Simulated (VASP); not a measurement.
Here is a VASP 6.6.1 calculation.

File INCAR:

```
PREC     = Normal         # precision mode
ENCUT    = 520            # plane-wave cutoff, eV
EDIFF    = 1E-4           # SCF threshold, eV
ISMEAR   = 0              # smearing method
SIGMA    = 0.15           # smearing width, eV
LREAL    = False          # projectors in reciprocal space
LASPH    = True           # aspherical terms in the spheres
NELM     = 60             # most SCF steps
ALGO     = Fast           # electronic algorithm
ISIF     = 3              # what is computed and relaxed
LWAVE    = False          # write WAVECAR
LCHARG   = False          # write CHGCAR
GGA      = PE             # functional
IBRION   = 2              # ionic algorithm
NSW      = 24             # ionic steps
EDIFFG   = -0.08          # ionic threshold
```

File KPOINTS:

```
Automatic mesh
0
Gamma
  4 4 2
```

Contents of POSCAR:

```
Cd2CuO3
1.0
    4.2122670800      0.0000000000      0.0000000000
   -2.1061335400      3.6479303000      0.0000000000
    0.0000000000      0.0000000000      6.9915158200
Cd Cu O
2 1 3
Direct
    0.3333333300      0.6666666700      0.0000000000
    0.6666666700      0.3333333300      0.0000000000
    0.0000000000      0.0000000000      0.5000000000
    0.5000000000      0.0000000000      0.5000000000
    0.0000000000      0.5000000000      0.5000000000
    0.5000000000      0.5000000000      0.5000000000
```

Potentials or basis: VASP PAW PBE potentials, release 64 (Cd, Cu, O).

The run is started by

```console
$ cat potpaw_PBE.64/Cd/POTCAR potpaw_PBE.64/Cu/POTCAR potpaw_PBE.64/O/POTCAR > POTCAR
$ mpirun -np 1 vasp_std > vasp.out
```

**Question.** Predict the relaxed volume.

**Answer.** 13.43 Å³/atom.

**Question.** Predict the band gap on the k mesh.

**Answer.** None (metal or under the smearing width).

**Question.** Predict the relaxed cell.

**Answer.** a = 5.230 Å, b = 5.230 Å, c = 3.402 Å, α = 90.00°, β = 90.00°, γ = 120.00°.

Final structure:
```yaml
crystal:
  lattice:
    - [5.23050, 0.00000, 0.00000]
    - [-2.61525, 4.52974, 0.00000]
    - [0.00000, 0.00000, 3.40193]
  atoms:
    - { symbol: Cd, position: [0.33333, 0.66667, 0.00000] }
    - { symbol: Cd, position: [0.66667, 0.33333, 0.00000] }
    - { symbol: Cu, position: [0.00000, 0.00000, 0.50000] }
    - { symbol: O, position: [0.50000, 0.00000, 0.50000] }
    - { symbol: O, position: [0.00000, 0.50000, 0.50000] }
    - { symbol: O, position: [0.50000, 0.50000, 0.50000] }
```

Caveat: the k mesh is coarse (spacing up to 0.45 Å⁻¹), so the values aren't converged; the volume moved by over 15 % at a fixed basis, so the end points are rough; an odd number of electrons without spin polarisation forces a metal; a magnetic or distorted state may lie lower; the run has no spin polarisation; semilocal functionals often make such compounds metallic where correlation or magnetic order opens a gap, which also shifts bond lengths. With open d or f shells a metallic result of PBE can be an artefact of self-interaction; +U or a hybrid may open a gap.

Time and hardware: the PBE cell relaxation behind this (6 atoms in its input) needed 5.4 min of wall time on one MPI rank of Intel Xeon Platinum 8259CL (Skylake/Cascade Lake). The host was shared with other jobs, which can slow a run.
